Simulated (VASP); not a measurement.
Computed with PBEsol GGA, VASP's PBE PAW potentials (set 64) (plane waves; VASP 6.6.1).

VASP ran on this input.

INCAR:
```
SYSTEM  =  CaBr2
PREC  =  Accurate; ENCUT  =  300; LREAL  =  F
LASPH  =  T
EDIFF  =  1E-6; NELM  =  100; ALGO  =  Normal
LMAXMIX  =  4
ISMEAR  =  0; SIGMA  =  0.01
GGA  =  PS
ISIF  =  2
LWAVE  =  F; LCHARG  =  F
```

File POSCAR:
```
CaBr2
6.6719580
  1.0000000000   0.0000000000   0.0000000000
  0.0000000000   1.0000000000   0.0000000000
  0.0000000000   0.0000000000   0.6433303387
Ca Br
2 4
Cartesian
  0.0181950000   0.0082300000   0.0044634259
  0.4992790000   0.4910050000   0.3286330803
  0.7994430000   0.1981810000   0.3334432612
  0.1982550000   0.8078410000   0.3198728510
  0.3078940000   0.2963880000  -0.0154708080
  0.6769350000   0.6983550000  -0.0059456590
```

File KPOINTS:
```
Automatic mesh
0
Gamma
2 2 3
0 0 0
```

POTCAR, in this order: Ca_sv Br (PBE.64 set). Program: vasp_std.

At this cut-off the stress carries a Pulay error, which pulls relaxed volumes low.

Task: What does the run give for the energy per atom (σ→0), pressure, largest force, band gap (on the k-mesh)?

Result: 
| Item | Value |
|---|---|
| energy per atom (σ→0) | -3.942 eV/atom |
| band gap (on the k-mesh) | 4.35 eV |
| pressure | 1.45 GPa |
| largest force | 0.755 eV/Å |

**OSZICAR**
```
...
DAV:   8    -0.236484730242E+02   -0.61103E-02   -0.34129E-02   624   0.901E-01    0.180E-01
DAV:   9    -0.236495602408E+02   -0.10872E-02   -0.25498E-03   716   0.213E-01    0.805E-02
DAV:  10    -0.236500601275E+02   -0.49989E-03   -0.42084E-04   600   0.972E-02    0.241E-02
DAV:  11    -0.236501525935E+02   -0.92466E-04   -0.10263E-04   508   0.552E-02    0.139E-02
DAV:  12    -0.236501652408E+02   -0.12647E-04   -0.20259E-05   496   0.209E-02    0.450E-03
DAV:  13    -0.236501664688E+02   -0.12280E-05   -0.27265E-06   416   0.102E-02    0.254E-03
DAV:  14    -0.236501666151E+02   -0.14623E-06   -0.72465E-07   320   0.444E-03
   1 F= -.23650167E+02 E0= -.23650167E+02  d E =-.169798E-76
```

The structure comes from a computed database's CaBr2 entry, with the atoms displaced at random from their sites, so the forces and gap are those of a distorted crystal; how it stands against other phases isn't given here. The cell was not relaxed at this level, and its lattice was scaled by 0.98 before the run (volume 5.9 % smaller), so the pressure is that of a deliberately compressed cell, held fixed here. The k-mesh is coarse (spacing up to 0.49 per Å, 2π included), so the numbers may not be converged in it.
